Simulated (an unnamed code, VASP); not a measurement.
## AlN (honeycomb AlN, 1 layer) in two plane-wave programs

One calculation is typed for both programs; each brings its own data sets. How far apart do they land? Of the first pair: The structure shown is the end of the unnamed-code relaxation below.

Program: the unnamed code. Level of theory: plane waves, with VASP 6.6.1 beside it; PBE and PBE with D3(BJ). Results are calculated unless marked as measured.

### Step 1. Starting point

The cell holds 2 atoms: 1 N and 1 Al. Its edges and angles: a = 3.127 Å, b = 3.127 Å, c = 17.000 Å, α = 90.0°, β = 90.0°, γ = 120.0°. Vacuum lies along c.

Coordinates:

```cif
data_structure
_symmetry_space_group_name_H-M 'P 1'
_symmetry_Int_Tables_number 1
_cell_length_a 3.1271
_cell_length_b 3.1271
_cell_length_c 17.0000
_cell_angle_alpha 90.000
_cell_angle_beta 90.000
_cell_angle_gamma 120.000
_cell_volume 143.96
loop_
_atom_site_label
_atom_site_type_symbol
_atom_site_fract_x
_atom_site_fract_y
_atom_site_fract_z
_atom_site_occupancy
N1 N 0.66667 0.33333 0.50000 1
Al2 Al 0.33333 0.66667 0.50000 1
```

### Step 2. The unnamed code: relaxation, PBE

The unnamed code runs on its default PAW (the set named soft_2) files.

This run makes the geometry at which the two programs are then compared.

input.yaml reads:

```yaml
crystal:
  lattice:
    - [3.13, 0.0, 0.0]
    - [-1.565, 2.7106595138, 0.0]
    - [0.0, 0.0, 17.0]
  atoms:
    - { symbol: "N", position: [0.6666666667, 0.3333333333, 0.5] }
    - { symbol: Al, position: [0.3333333333, 0.6666666667, 0.5] }
kpoints:
  mp_grid: { grid: [12, 12, 1] }
hamiltonian:
  xc: pbe
scf:
  occupations: { method: fermi_dirac, width: 0.05 }
  convergence: { dr2_threshold: 1.0e-08 }
efield:
  axis: 3
  dipole_correction: true
  ramp_position: 0.97
  ramp_width: 0.04
relax:
  f_tol: 0.01
  cell: { fix: [c, alpha, beta] }
output:
  write_potential: true
  write_density: true
  volumetric_format: npy
```

On the command line:

```sh
dft run input.yaml --threads 4 --pin off --max-ram 8192MiB --backend cpu --events-out ev --progress --plain --runs-dir out
```

Numbers of over 12 decimals in the logs are rounded to 6 here.

Log:

```text
Warning: relax.cell: scf.convergence.dr2_threshold = 1e-8 eV is looser than the 2e-10 eV advised for a relaxation that steers and ends on the stress (1e-10 eV for each atom of the cell: 2). What an SCF threshold leaves in a stress goes as its square root, and in the free energy as the threshold itself, and one threshold admits the most on a small cell: [figures from the program's tests cut] Set scf.convergence.dr2_threshold to 2e-10 eV or tighter. The threshold is an SCF's pass mark: one that does not reach it within its budget of iterations ends unconverged, or closes short of it on a stop that the run arms, and scf.convergence.dr2_threshold's page says what that costs each kind of run
Engine: dft, aarch64-unknown-linux-gnu
Pseudopotentials: kind: paw
Pseudopotential: N, paw, valence charge 5, recommended cutoff 420 eV (normal), N.paw
Pseudopotential: Al, paw, valence charge 3, recommended cutoff 420 eV (normal), Al.paw
Functional definition: PBE
  parameter kappa = 0.804
  parameter beta = 0.066725
  exchange = pbe_x(kappa = kappa, mu = beta*pi^2/3)
  correlation = pbe_c(beta = beta)
Crystal: 2 atoms, lattice volume = 144.234 Å³
Basis set: ecut = 420 eV, 2817 PW (Γ), exchange–correlation on 48×48×240 points (8 copies of the dense FFT grid, shifted against one another)
Bands: 8, of which v1, the nominal top of the filled ones, is band 4 counted from 1 (3 counted from 0)
Symmetry: 6 space group operations
k-points: 19 of 144 (time reversal used)
Non-local potential: N, projectors of the file, l = 0: 2, l = 1: 2, l = 2: 1
Non-local potential: Al, projectors of the file, l = 0: 2, l = 1: 2, l = 2: 1
PAW form: soft (Blöchl's): semilocal exchange-correlation on the pseudo side does not see the compensation charge
PAW one-centre angular grid: N, 110 points (default); XC on 64 Gauss nodes
PAW one-centre angular grid: Al, 110 points (default); XC on 64 Gauss nodes
Initial density: superposition of atomic densities (neutral atoms: chi_scale 0, normalization atom), corrected by the library's trained network
Initial wavefunctions: pseudopotential atomic-orbital guess
Functional: x = pbe(κ = 0.804, μ = 0.219515), c = pbe(β = 0.066725)
SCF iter   1: F=—  HF=-923.230188 eV  |F-HF|=—  |Δ(HF+E_count)|=         —  Δρ=9.14e-4  dr2=9.53e-4  ethr=1.77e-3  p=0.000 e·Å  D=1.63e-4 V/Å  ΔV_dip=-0.00 eV  dr2_dipole=3.11e-8  V_vac-E_F(+/−)=3.71/3.71 eV  ⟨swp⟩=6.6  Hψ=1358  notcnv=0
efield: sawtooth ramp at fractional position 0.9700 (set: `efield.ramp_position`, or a place that a band, a saddle search or an elastic batch's reference lends), width 0.0400; the density the first Hamiltonian is built on has a dipole p = 0.000 e·Å; the dipole correction subtracts the counter field D = 1.63e-4 V/Å, which shifts the + side's vacuum level by -0.00 eV against the − side's; the planar-averaged density in the ramp window peaks in size at 1.8e-5 e/Å³
preconditioner: auto → none  [insulator: Δε(μ)=2.924 eV  Ē_g=11.426 eV  σ=0.050 eV  W_gap=1.00  n_scr=8 (ndim 8)  ℏωp=8.7 eV  f_vac=0.713  D(μ)=0.00/eV (n_scr^D=0)  ε∞_Penn≈1.6]
SCF iter   2: F=—  HF=-923.232359 eV  |F-HF|=—  |Δ(HF+E_count)|=   2.17e-3  Δρ=4.45e-4  dr2=2.25e-4  ethr=1.19e-5  p=0.000 e·Å  D=2.31e-5 V/Å  ΔV_dip=-0.00 eV  dr2_dipole=1.77e-9  V_vac-E_F(+/−)=3.77/3.77 eV  ⟨swp⟩=2.6  Hψ=462  notcnv=0
SCF iter   3: F=—  HF=-923.233474 eV  |F-HF|=—  |Δ(HF+E_count)|=   1.12e-3  Δρ=3.00e-4  dr2=1.54e-4  ethr=2.82e-6  p=0.000 e·Å  D=1.19e-4 V/Å  ΔV_dip=-0.00 eV  dr2_dipole=5.67e-8  V_vac-E_F(+/−)=3.81/3.81 eV  ⟨swp⟩=2.6  Hψ=323  notcnv=0
SCF iter   4: F=—  HF=-923.233523 eV  |F-HF|=—  |Δ(HF+E_count)|=   4.83e-5  Δρ=2.86e-5  dr2=1.20e-6  ethr=1.92e-6  p=-0.000 e·Å  D=-7.81e-6 V/Å  ΔV_dip=0.00 eV  dr2_dipole=4.62e-10  V_vac-E_F(+/−)=3.83/3.83 eV  ⟨swp⟩=2.2  Hψ=280  notcnv=0
SCF iter   5: F=—  HF=-923.233428 eV  |F-HF|=—  |Δ(HF+E_count)|=   9.42e-5  Δρ=1.03e-5  dr2=1.47e-7  ethr=1.51e-8  p=0.000 e·Å  D=8.05e-6 V/Å  ΔV_dip=-0.00 eV  dr2_dipole=2.65e-10  V_vac-E_F(+/−)=3.83/3.83 eV  ⟨swp⟩=2.5  Hψ=298  notcnv=0
SCF iter   6: F=—  HF=-923.233429 eV  |F-HF|=—  |Δ(HF+E_count)|=   2.57e-7  Δρ=1.98e-6  dr2=2.42e-8  ethr=1.83e-9  p=-0.000 e·Å  D=-2.90e-5 V/Å  ΔV_dip=0.00 eV  dr2_dipole=3.88e-9  V_vac-E_F(+/−)=3.84/3.84 eV  ⟨swp⟩=2.7  Hψ=231  notcnv=0
SCF iter   7: F=-923.233429 eV  HF=-923.233429 eV  |F-HF|=8.26e-9  |Δ(HF+E_count)|=   6.53e-9  Δρ=1.03e-6  dr2=2.60e-9  ethr=1.25e-10  p=0.000 e·Å  D=2.67e-6 V/Å  ΔV_dip=-0.00 eV  dr2_dipole=2.92e-11  V_vac-E_F(+/−)=3.84/3.84 eV  ⟨swp⟩=8.6  Hψ=756  notcnv=0
SCF 1 converged in 7 iterations: F = -923.233429 eV  dr2 = 2.60e-9
[...]
preconditioner: auto → none  [insulator: Δε(μ)=2.910 eV  Ē_g=11.500 eV  σ=0.050 eV  W_gap=1.00  n_scr=8 (ndim 8)  ℏωp=8.8 eV  f_vac=0.724  D(μ)=0.00/eV (n_scr^D=0)  ε∞_Penn≈1.6]
SCF iter   2: F=—  HF=-923.233660 eV  |F-HF|=—  |Δ(HF+E_count)|=   1.13e-4  Δρ=1.09e-4  dr2=1.50e-5  ethr=5.78e-7  p=0.000 e·Å  D=8.02e-6 V/Å  ΔV_dip=-0.00 eV  dr2_dipole=5.53e-11  V_vac-E_F(+/−)=3.83/3.83 eV  ⟨swp⟩=2.0  Hψ=226  notcnv=0
SCF iter   3: F=—  HF=-923.233656 eV  |F-HF|=—  |Δ(HF+E_count)|=   4.00e-6  Δρ=1.84e-5  dr2=3.21e-7  ethr=1.87e-7  p=0.000 e·Å  D=4.31e-6 V/Å  ΔV_dip=-0.00 eV  dr2_dipole=2.37e-13  V_vac-E_F(+/−)=3.83/3.83 eV  ⟨swp⟩=2.1  Hψ=215  notcnv=0
SCF iter   4: F=—  HF=-923.233645 eV  |F-HF|=—  |Δ(HF+E_count)|=   1.08e-5  Δρ=1.49e-6  dr2=1.92e-9  ethr=1.25e-10  p=0.000 e·Å  D=5.20e-6 V/Å  ΔV_dip=-0.00 eV  dr2_dipole=1.74e-12  V_vac-E_F(+/−)=3.83/3.83 eV  ⟨swp⟩=7.1  Hψ=888  notcnv=0
SCF iter   5: F=-923.233645 eV  HF=-923.233645 eV  |F-HF|=1.00e-10  |Δ(HF+E_count)|=  4.70e-10  Δρ=2.75e-7  dr2=1.43e-10  ethr=2.40e-11  p=0.000 e·Å  D=2.72e-6 V/Å  ΔV_dip=-0.00 eV  dr2_dipole=1.70e-11  V_vac-E_F(+/−)=3.83/3.83 eV  ⟨swp⟩=5.2  Hψ=750  notcnv=0
SCF 3 converged in 5 iterations: F = -923.233645 eV  dr2 = 1.43e-10
relax step   3: F+E_penalty+E_count = -923.23364533 eV  Δ(F+E_penalty+E_count) = -9.136e-5 eV  max|allowed force component| = 4.541e-5 eV/Å  Δτ_max = 0.0000 Å  P = +0.000 GPa  Ω = 143.964 Å³  energy of the carried Pulay correction = +1.190e-4 eV  fix = [c, alpha, beta]  reactions: c +0.001 GPa  (5 SCF iters, accepted)
Initial wavefunctions: pseudopotential atomic-orbital guess (no wavefunctions were taken with the density)
iter 1 solved again at ethr=2.73e-7 eV; its pass at ethr=3.10e-3 eV (dr2=2.18e-5 eV) is discarded
SCF iter   1: F=—  HF=-923.233624 eV  |F-HF|=—  |Δ(HF+E_count)|=         —  Δρ=4.88e-6  dr2=4.98e-9  ethr=2.73e-7  p=0.000 e·Å  D=2.72e-6 V/Å  ΔV_dip=-0.00 eV  dr2_dipole=1.66e-11  V_vac-E_F(+/−)=3.83/3.83 eV  ⟨swp⟩=3.5  Hψ=1908  notcnv=0
efield: sawtooth ramp at fractional position 0.9700 (set: `efield.ramp_position`, or a place that a band, a saddle search or an elastic batch's reference lends), width 0.0400; the density the first Hamiltonian is built on has a dipole p = 0.000 e·Å; the dipole correction subtracts the counter field D = 2.72e-6 V/Å, which shifts the + side's vacuum level by -0.00 eV against the − side's; the planar-averaged density in the ramp window peaks in size at 9.0e-8 e/Å³
eigensolver tolerance schedule: the retry pair's looser diagonalisation over-reported the residual by 4372.48 of it (diagonalisation noise at 0.62 of the residual, at the tolerance the schedule requests for it); recorded, not acted on — ethr = c·dr2/N_el stays at c = 1.0e-1
preconditioner: auto → none  [insulator: Δε(μ)=2.905 eV  Ē_g=11.492 eV  σ=0.050 eV  W_gap=1.00  n_scr=8 (ndim 8)  ℏωp=8.8 eV  f_vac=0.724  D(μ)=0.00/eV (n_scr^D=0)  ε∞_Penn≈1.6]
SCF iter   2: F=—  HF=-923.233510 eV  |F-HF|=—  |Δ(HF+E_count)|=   1.14e-4  Δρ=2.59e-6  dr2=1.16e-9  ethr=6.23e-11  p=0.000 e·Å  D=5.95e-6 V/Å  ΔV_dip=-0.00 eV  dr2_dipole=8.01e-12  V_vac-E_F(+/−)=3.83/3.83 eV  ⟨swp⟩=11.9  Hψ=1236  notcnv=0
SCF iter   3: F=-923.233510 eV  HF=-923.233510 eV  |F-HF|=3.09e-10  |Δ(HF+E_count)|=   5.76e-9  Δρ=6.91e-7  dr2=2.24e-10  ethr=1.45e-11  p=0.000 e·Å  D=2.09e-6 V/Å  ΔV_dip=-0.00 eV  dr2_dipole=2.98e-11  V_vac-E_F(+/−)=3.83/3.83 eV  ⟨swp⟩=5.2  Hψ=753  notcnv=0
SCF 4 converged in 3 iterations: F = -923.233510 eV  dr2 = 2.24e-10
relax step   4: F+E_penalty+E_count = -923.23350998 eV  Δ(F+E_penalty+E_count) = +1.354e-4 eV  max|allowed force component| = 4.161e-5 eV/Å  Δτ_max = 0.0000 Å  P = -0.001 GPa  Ω = 143.964 Å³  fix = [c, alpha, beta]  reactions: c +0.000 GPa  stress off target by 1.67e-3 GPa on what of the cell is left free  SCF on the basis re-selected at this cell (its energy is not comparable with the rows above)  (3 SCF iters)
basis re-selected at this cell: Δ(F+E_penalty+E_count) = +1.354e-4 eV, ΔP = -0.001 GPa vs the last step (what re-selecting the basis moved, of the pressure what is left beyond the Pulay correction that the steps carried, after the strain that the cell walked since its last selection, with what the two solves' SCF thresholds leave and, on support functions, any second-order correction that the steps lacked; it is no m [...]
WARN: The output density's exchange-correlation potential varies sharply where the density is thin. Do not read a vacuum level from v_tot or v_xc, or from such a field of the output density. On a cell that repeats whose density bears no net charge and no dipole along the vacuum's axis use v_es (v_loc + v_h of the components); under efield.dipole_correction with no amplitude use v_es + v_field, which holds any externa [...]
SCF converged after 3 iterations
Free energy (F): -923.233510 eV
Harris-Foulkes:  -923.233510 eV  (|F-HF|=3.09e-10)
Internal energy: -923.233510 eV  (E = F + TS)
E sigma→0 (E₀):  -923.233510 eV
Fermi energy:    -2.029388 eV
Dipole field:    D = 0.000011 V/Å  (p = 0.000009 e·Å, saw-weighted, corrected)
Work function:   Φ+ = 3.8315 eV   Φ− = 3.8317 eV
Levels:          The Fermi level and band energies are counted from a zero that moves with the ramp; work functions are not
--- Per-component energies (eV) ---
  E_band       = -65.887031
  E_kinetic    = 155.740022
  E_local      = -1795.161706  (includes V_loc(G=0)·N_el)
  E_nonlocal   = 55.978151
  E_hartree    = 823.139343
  E_xc         = -100.057412
  E_vxc        = -105.453182  (∫ρ·V_xc dr)
  E_paw        = -595.178966  (= ΣΔE_a)
  E_vpaw       = -23.269051  (= ΣTr[D̂ρ^β])
  E_aug_tail   = 0.000095  (compensation charges beyond the density's cutoff)
  E_efield     = 0.000000  (sawtooth field / dipole correction)
  E_vefield    = -0.000015  (∫n·V_field dr)
  E_ewald      = 532.306964
  E_smearing   = -0.000000  (= −TS)
  E_closure    = -0.000000  (closes the sum)
  Σ components = -923.233510   (vs F -923.233510, Δ=0.00e0)
--- Forces (eV/Å), atoms counted from 1 ---
  atom   1  N     -0.00000000     0.00000000     0.00003090
  atom   2  Al     0.00000000    -0.00000000    -0.00005233
  max |Σ_I F_I| component: 2.14e-5 eV/Å
--- Stress (GPa, compression-positive) ---
       -0.001669       0.000000      -0.000000
        0.000000      -0.001669       0.000000
       -0.000000       0.000000       0.000323
  P = ⅓ Tr σ = -0.0010 GPa (-0.010 kbar)
--- Band table (eV; the first three rows and the last of 19) ---
  k-point 0: bands = ["-17.1898", "-5.7670", "-4.2326", "-4.2326", "-0.6120", "1.3822", "1.8089", "2.9375"]
  k-point 1: bands = ["-17.1156", "-5.6720", "-4.6152", "-4.2881", "-0.3513", "1.4922", "1.9661", "3.1208"]
  k-point 2: bands = ["-16.9031", "-5.4954", "-5.3961", "-4.4347", "0.2458", "1.7963", "2.4178", "3.5138"]
  k-point 18: bands = ["-15.6196", "-7.3458", "-7.1150", "-3.5168", "2.5145", "4.5667", "4.7821", "5.6216"]
--- Relaxed structure (3 steps of the walk, 3 accepted, 1 SCFs on fresh bases) ---
  F+E_penalty+E_count = -923.23350998 eV   max|allowed force component| = 4.161e-5 eV/Å   (the final SCF, on the basis selected at the relaxed cell)
  cell:  # Å, volume = 143.9636 Å³
    - [3.127063, 0, 0]
    - [-1.563532, 2.708116, 0]
    - [0, 0, 17.0]
  atoms:
    - { symbol: N, position: [0.666667, 0.333333, 0.500000] }
    - { symbol: Al, position: [0.333333, 0.666667, 0.500000] }
```

It took 2.5 s on 4 threads of Arm Neoverse V1, shared host; peak memory 0.4 GiB.

In the SCF lines HF is the Harris–Foulkes energy and dr2 the Hartree energy of the density residual, in eV; the loop may stop once dr2 is under the threshold and the program's other checks hold. Hψ counts applications of the Hamiltonian.

(Continued in part 2 of 2.)

[Lines on the potential files, build, host, timing and source positions are cut from VASP's logs without a mark.]

[Logs are printed without paths, hosts, clocks, repeated set-up lines and the standing remarks that a program may print on its own settings, such as how far it seeks lower states.]

[Hosts, paths, dates, database ids (printed as entryN), source tags and the programs' standing remarks are cut or masked in the printed files.]

[VASP runs that did not converge can be left out without a line of their own.]
